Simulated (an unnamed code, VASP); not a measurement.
# GaSb (GaSb(110)): VASP beside the unnamed code

Aim: how closely do two programs agree when they are given the same cell, functional and k mesh? The structure shown is the end of the VASP relaxation below.

Program: the unnamed code. Level of theory: plane waves, with VASP 6.6.1 beside it; single point at PBE and band structure at PBE. Results are calculated unless marked as measured.

### 1. Set-up

The cell holds 18 atoms: 9 Ga and 9 Sb. Its edges and angles: a = 4.406 Å, b = 6.230 Å, c = 33.623 Å, α = 90.0°, β = 90.0°, γ = 90.0°. It derives from GaSb. As first built, before any earlier steps moved the atoms: 9 layers, cut at this functional's lattice. Vacuum lies along c.

### 2. VASP: relaxation, PBE

This run makes the geometry at which the two programs are then compared.

Lines of VASP's logs that name or quote its potential files are left out.

The input, INCAR:

```
SYSTEM = GaSb
PREC = Normal
ENCUT = 320
EDIFF = 1E-05
NELM = 120
ISMEAR = 0
SIGMA = 0.03
LREAL = Auto
ALGO = Fast
GGA = PE
NBANDS = 54
LORBIT = 11
LWAVE = .FALSE.
LCHARG = .FALSE.
KPAR = 2
NCORE = 2
IBRION = 2
NSW = 60
ISIF = 2
EDIFFG = -0.03
POTIM = 0.4
MAXMIX = 40
IDIPOL = 3
LDIPOL = .TRUE.
DIPOL = 0.5 0.5 0.5
```

The input, POSCAR:

```
GaSb
1.0
    4.4056278575      0.0000000000      0.0000000000
    0.0000000000      6.2304986668      0.0000000000
    0.0000000000      0.0000000000     33.6225114299
Ga Sb
9 9
Direct
    0.0000000000      0.0000000000      0.2379358300
    0.5000000000      0.5000000000      0.3034518700
    0.0000000000      0.0000000000      0.3689679100
    0.5000000000      0.5000000000      0.4344839600
    0.0000000000      0.0000000000      0.5000000000
    0.5000000000      0.5000000000      0.5655160400
    0.0000000000      0.0000000000      0.6310320900
    0.5000000000      0.5000000000      0.6965481300
    0.0000000000      0.0000000000      0.7620641700
    0.0000000000      0.7500000000      0.3034518700
    0.5000000000      0.2500000000      0.2379358300
    0.0000000000      0.7500000000      0.4344839600
    0.5000000000      0.2500000000      0.3689679100
    0.0000000000      0.7500000000      0.5655160400
    0.5000000000      0.2500000000      0.5000000000
    0.0000000000      0.7500000000      0.6965481300
    0.5000000000      0.2500000000      0.6310320900
    0.5000000000      0.2500000000      0.7620641700
```

The input, KPOINTS:

```
Automatic mesh
0
Gamma
6 4 1
0 0 0
```

PAW data sets: Ga and Sb (PBE family, release 64).

The run is started by

```console
$ mpirun -np 4 vasp_std
```

Numbers of over 12 decimals in the logs are rounded to 6 here.

Output:

```text
[banner, memory and clock lines left out]
running    4 mpi-ranks, on    1 nodes
 distrk:  each k-point on    2 cores,    2 groups
 distr:  one band on    2 cores,    1 groups

 POSCAR found type information on POSCAR GaSb
 POSCAR found :  2 types and      18 ions
 LDA part: xc-table for (Slater+PW92), standard interpolation
 POSCAR, INCAR and KPOINTS ok, starting setup
 FFT: planning ... GRIDC
 FFT: planning ... GRID_SOFT
 FFT: planning ... GRID
 WAVECAR not read
 entering main loop
       N       E                     dE             d eps       ncg     rms          rms(c)
DAV:   1     0.287772650560E+03    0.28777E+03   -0.17013E+04  1304   0.663E+02
DAV:   2    -0.332402465123E+02   -0.32101E+03   -0.30877E+03  1654   0.140E+02
DAV:   3    -0.634003335877E+02   -0.30160E+02   -0.29646E+02  1576   0.448E+01
DAV:   4    -0.644557877269E+02   -0.10555E+01   -0.10503E+01  1736   0.968E+00
DAV:   5    -0.644915979541E+02   -0.35810E-01   -0.35794E-01  1834   0.199E+00    0.103E+01
RMM:   6    -0.637682413291E+02    0.72336E+00   -0.60595E-01  1296   0.179E+00    0.600E+00
RMM:   7    -0.635894899197E+02    0.17875E+00   -0.91653E-01  1301   0.234E+00    0.886E-01
RMM:   8    -0.635739353701E+02    0.15555E-01   -0.95551E-02  1338   0.936E-01    0.562E-01
RMM:   9    -0.635686025898E+02    0.53328E-02   -0.33636E-02  1368   0.516E-01    0.228E-01
RMM:  10    -0.635696582048E+02   -0.10556E-02   -0.57250E-03  1371   0.231E-01    0.124E-01
RMM:  11    -0.635703440479E+02   -0.68584E-03   -0.24245E-03  1345   0.148E-01    0.370E-02
RMM:  12    -0.635706716597E+02   -0.32761E-03   -0.74614E-04  1376   0.734E-02    0.242E-02
RMM:  13    -0.635708321355E+02   -0.16048E-03   -0.27874E-04  1297   0.429E-02    0.107E-02
RMM:  14    -0.635709846075E+02   -0.15247E-03   -0.10185E-04  1179   0.251E-02    0.676E-03
RMM:  15    -0.635710747635E+02   -0.90156E-04   -0.34057E-05   946   0.150E-02    0.429E-03
RMM:  16    -0.635711189544E+02   -0.44191E-04   -0.19135E-05   912   0.101E-02    0.197E-03
RMM:  17    -0.635711427908E+02   -0.23836E-04   -0.83248E-06   881   0.656E-03    0.136E-03
RMM:  18    -0.635711657394E+02   -0.22949E-04   -0.22226E-06   713   0.397E-03    0.764E-04
RMM:  19    -0.635711871239E+02   -0.21385E-04   -0.11471E-06   611   0.305E-03    0.561E-04
RMM:  20    -0.635712029096E+02   -0.15786E-04   -0.80214E-07   503   0.268E-03    0.329E-04
RMM:  21    -0.635712063778E+02   -0.34682E-05   -0.14193E-07   434   0.232E-03
   1 F= -.63571206E+02 E0= -.63570525E+02  d E =-.635712E+02
[... from here on, the cycles between the ionic steps are left out ...]
   2 F= -.63789392E+02 E0= -.63788688E+02  d E =-.218186E+00
   3 F= -.64172760E+02 E0= -.64172760E+02  d E =-.601554E+00
  10 F= -.64768162E+02 E0= -.64768162E+02  d E =-.100514E+00
  11 F= -.64784750E+02 E0= -.64784750E+02  d E =-.165881E-01
  12 F= -.64791628E+02 E0= -.64791628E+02  d E =-.234662E-01
  13 F= -.64792100E+02 E0= -.64792100E+02  d E =-.239374E-01
  14 F= -.64802428E+02 E0= -.64802428E+02  d E =-.103285E-01
  15 F= -.64803552E+02 E0= -.64803552E+02  d E =-.114528E-01
  16 F= -.64803638E+02 E0= -.64803638E+02  d E =-.115385E-01
  17 F= -.64808097E+02 E0= -.64808097E+02  d E =-.445887E-02
  18 F= -.64808149E+02 E0= -.64808149E+02  d E =-.451071E-02
  19 F= -.64809844E+02 E0= -.64809844E+02  d E =-.169521E-02
  20 F= -.64809901E+02 E0= -.64809901E+02  d E =-.175260E-02
 curvature:  -2.81 expect dE=-0.132E-02 dE for cont linesearch -0.145E-06
 trial: gam= 0.58106 g(F)=  0.468E-03 g(S)=  0.000E+00 ort =-0.779E-05 (trialstep = 0.344E+01)
 search vector abs. value=  0.856E-03
 bond charge predicted
       N       E                     dE             d eps       ncg     rms          rms(c)
DAV:   1    -0.648108871681E+02   -0.98974E-03   -0.63676E-02  1296   0.756E-01    0.688E-02
RMM:   2    -0.648111987921E+02   -0.31162E-03   -0.35700E-03  1296   0.165E-01    0.410E-02
RMM:   3    -0.648112558752E+02   -0.57083E-04   -0.48716E-04  1300   0.685E-02    0.350E-02
RMM:   4    -0.648112919501E+02   -0.36075E-04   -0.12408E-04  1347   0.324E-02    0.263E-02
RMM:   5    -0.648112822342E+02    0.97159E-05   -0.24561E-05   947   0.159E-02
  21 F= -.64811282E+02 E0= -.64811282E+02  d E =-.138083E-02
 trial-energy change:   -0.001381  1 .order   -0.001315   -0.001594   -0.001035
 step:   6.2240(harm=  9.8087)  dis= 0.01240  next Energy=   -64.811736 (dE=-0.183E-02)
 reached required accuracy - stopping structural energy minimisation
```

Hardware: 4 MPI ranks of Intel Xeon Platinum 8375C at 2.90GHz (Ice Lake), shared host.

OUTCAR, selected parts (step 2):

```text
ion  position               nearest neighbor table
   1  0.000  0.000  0.238-  10 2.70  11 2.70  11 2.70
   2  0.500  0.500  0.303-  13 2.70  11 2.70  10 2.70  10 2.70
   3  0.000  0.000  0.369-  10 2.70  13 2.70  13 2.70  12 2.70
   4  0.500  0.500  0.434-  15 2.70  12 2.70  12 2.70  13 2.70
   5  0.000  0.000  0.500-  12 2.70  14 2.70  15 2.70  15 2.70
   6  0.500  0.500  0.566-  15 2.70  14 2.70  14 2.70  17 2.70
   7  0.000  0.000  0.631-  16 2.70  17 2.70  17 2.70  14 2.70
   8  0.500  0.500  0.697-  17 2.70  18 2.70  16 2.70  16 2.70
   9  0.000  0.000  0.762-  16 2.70  18 2.70  18 2.70
  10  0.000  0.750  0.303-   3 2.70   1 2.70   2 2.70   2 2.70
  11  0.500  0.250  0.238-   2 2.70   1 2.70   1 2.70
  12  0.000  0.750  0.434-   5 2.70   4 2.70   4 2.70   3 2.70
  13  0.500  0.250  0.369-   2 2.70   3 2.70   3 2.70   4 2.70
  14  0.000  0.750  0.566-   5 2.70   6 2.70   6 2.70   7 2.70
  15  0.500  0.250  0.500-   4 2.70   6 2.70   5 2.70   5 2.70
  16  0.000  0.750  0.697-   7 2.70   9 2.70   8 2.70   8 2.70
  17  0.500  0.250  0.631-   8 2.70   7 2.70   7 2.70   6 2.70
  18  0.500  0.250  0.762-   8 2.70   9 2.70   9 2.70

  LATTYP: Found a simple orthorhombic cell.
 ALAT       =     4.4056278575
 B/A-ratio  =     1.4142135624
 C/A-ratio  =     7.6317184559

 Subroutine GETGRP returns: Found  4 space group operations
 (whereof  4 operations were pure point group operations)

The static configuration has the point symmetry C_2v.

 Found     12 irreducible k-points:

   k-points           NKPTS =     12   k-points in BZ     NKDIM =     12   number of bands    NBANDS=     54

   dimension x,y,z NGX =    20 NGY =   28 NGZ =  150
   dimension x,y,z NGXF=    40 NGYF=   56 NGZF=  300

   ENCUT  =  320.0 eV  23.52 Ry    4.85 a.u.   6.43  9.09 49.04*2*pi/ulx,y,z

   NELECT =      72.0000    total number of electrons

 k-points in reciprocal lattice and weights: Automatic mesh
   0.00000000  0.00000000  0.00000000       0.042
   0.16666667  0.00000000  0.00000000       0.083
   0.33333333  0.00000000  0.00000000       0.083
   0.50000000  0.00000000  0.00000000       0.042
   0.00000000  0.25000000  0.00000000       0.083
   0.16666667  0.25000000  0.00000000       0.167
   0.33333333  0.25000000  0.00000000       0.167
   0.50000000  0.25000000  0.00000000       0.083
   0.00000000  0.50000000  0.00000000       0.042
   0.16666667  0.50000000  0.00000000       0.083
   0.33333333  0.50000000  0.00000000       0.083
   0.50000000  0.50000000  0.00000000       0.042

 dipolmoment           0.000000      0.000000     -0.000000 electrons x Angstroem

 average (electrostatic) potential at core
       1 -17.6318       2 -17.3987       3 -17.3986       4 -17.4080       5 -17.4041
       6 -17.4080       7 -17.3986       8 -17.3987       9 -17.6318      10 -92.2477
      11 -91.9570      12 -92.2420      13 -92.2320      14 -92.2420      15 -92.2363
      16 -92.2477      17 -92.2320      18 -91.9570

 E-fermi :   0.3253

 k-point     1 :       0.0000    0.0000    0.0000
  band No.  band energies     occupation
    ...
     32      -0.1480      2.00000
     33      -0.1433      2.00000
     34      -0.0962      2.00000
     35       0.0755      2.00000
     36       0.1847      2.00000
     37       0.4980      0.00000
     38       1.2089      0.00000
     39       1.2887      0.00000
     40       1.3117      0.00000
     41       1.5520      0.00000
    ...

 k-point     2 :       0.1667    0.0000    0.0000
  band No.  band energies     occupation
    ...
     32      -0.9666      2.00000
     33      -0.7341      2.00000
     34      -0.6759      2.00000
     35      -0.4196      2.00000
     36      -0.2058      2.00000
     37       1.3248      0.00000
     38       1.6214      0.00000
     39       1.6857      0.00000
     40       1.9764      0.00000
     41       2.2114      0.00000
    ...

 k-point     3 :       0.3333    0.0000    0.0000
  band No.  band energies     occupation
    ...
     32      -1.4905      2.00000
     33      -1.3333      2.00000
     34      -1.0963      2.00000
     35      -0.8415      2.00000
     36      -0.5021      2.00000
     37       1.0876      0.00000
     38       1.2516      0.00000
     39       1.3733      0.00000
     40       1.6772      0.00000
     41       1.7074      0.00000
    ...

  Total       -2.1368249     -1.4522423     -0.9840640      0.0000000      0.0000000      0.0000000
  in kB       -3.7095288     -2.5210932     -1.7083355      0.0000000      0.0000000      0.0000000
  external PRESSURE =      -2.6463192 kB  Pullay stress =       0.0000000 kB

  energy-cutoff  :      320.00
  volume of cell :      922.91
      direct lattice vectors                 reciprocal lattice vectors
     4.405627857  0.000000000  0.000000000     0.226982403  0.000000000  0.000000000
     0.000000000  6.230498667  0.000000000     0.000000000  0.160500797  0.000000000
     0.000000000  0.000000000 33.622511430     0.000000000  0.000000000  0.029741978

 POSITION                                       TOTAL-FORCE (eV/Angst)
 -----------------------------------------------------------------------------------
      0.00000      0.36361      8.50462        -0.000000      0.002763      0.010761
      2.20281      2.98915     10.08564        -0.000000      0.003379      0.016965
      0.00000      6.17378     12.40911         0.000000     -0.000573      0.001880
      2.20281      3.07118     14.57945        -0.000000     -0.013221      0.016084
      4.40563      6.20168     16.81126        -0.000000     -0.002943     -0.000000
      2.20281      3.07118     19.04306        -0.000000     -0.013221     -0.016084
      0.00000      6.17378     21.21340         0.000000     -0.000573     -0.001880
      2.20281      2.98915     23.53687        -0.000000      0.003379     -0.016965
      0.00000      0.36361     25.11790        -0.000000      0.002763     -0.010761
      4.40563      4.55938     10.22425        -0.000000      0.002209      0.015579
      2.20281      1.65946      7.71480        -0.000000      0.013308      0.001649
      0.00000      4.63033     14.61149         0.000000     -0.022199      0.019213
      2.20281      1.50410     12.36373        -0.000000      0.026728      0.010490
      0.00000      4.63033     19.01102        -0.000000     -0.022199     -0.019213
      2.20281      1.52848     16.81126        -0.000000     -0.021845     -0.000000
      4.40563      4.55938     23.39826        -0.000000      0.002209     -0.015579
      2.20281      1.50410     21.25878         0.000000      0.026728     -0.010490
      2.20281      1.65946     25.90772        -0.000000      0.013308     -0.001649
 -----------------------------------------------------------------------------------
    total drift:                                0.000000     -0.034851      0.000005

  FREE ENERGIE OF THE ION-ELECTRON SYSTEM (eV)
  ---------------------------------------------------
  free  energy   TOTEN  =       -64.8112822342 eV

  energy  without entropy=      -64.8112822342  energy(sigma->0) =      -64.81128223

 reached required accuracy - stopping structural energy minimisation

 vacuum level on the upper side and lower side of the slab         4.646         4.646

 total charge
# of ion       s       p       d       tot
------------------------------------------
    1        1.179   0.901   0.063   2.143
    2        1.111   1.031   0.082   2.224
    3        1.113   1.054   0.082   2.248
    4        1.112   1.045   0.081   2.238
    5        1.111   1.054   0.082   2.247
    6        1.112   1.045   0.081   2.238
    7        1.113   1.054   0.082   2.248
    8        1.111   1.031   0.082   2.224
    9        1.179   0.901   0.063   2.143
   10        1.139   1.308   0.023   2.470
   11        1.184   1.238   0.019   2.441
   12        1.137   1.309   0.023   2.469
   13        1.138   1.303   0.023   2.464
   14        1.137   1.309   0.023   2.469
   15        1.137   1.306   0.023   2.466
   16        1.139   1.308   0.023   2.470
   17        1.138   1.303   0.023   2.464
   18        1.184   1.238   0.019   2.441
--------------------------------------------------
tot         20.473  20.738   0.896  42.107

[... 3 further parts left out ...]
```

The data set Ga keeps the semicore shell frozen, which is cheaper and a little less accurate.

(Continued in part 2 of 3.)

[Lines on the potential files, build, host, timing and source positions are cut from VASP's logs without a mark.]

[Logs are printed without paths, hosts, clocks, repeated set-up lines and the standing remarks that a program may print on its own settings, such as how far it seeks lower states.]

[Hosts, paths, dates, database ids (printed as entryN), source tags and the programs' standing remarks are cut or masked in the printed files.]
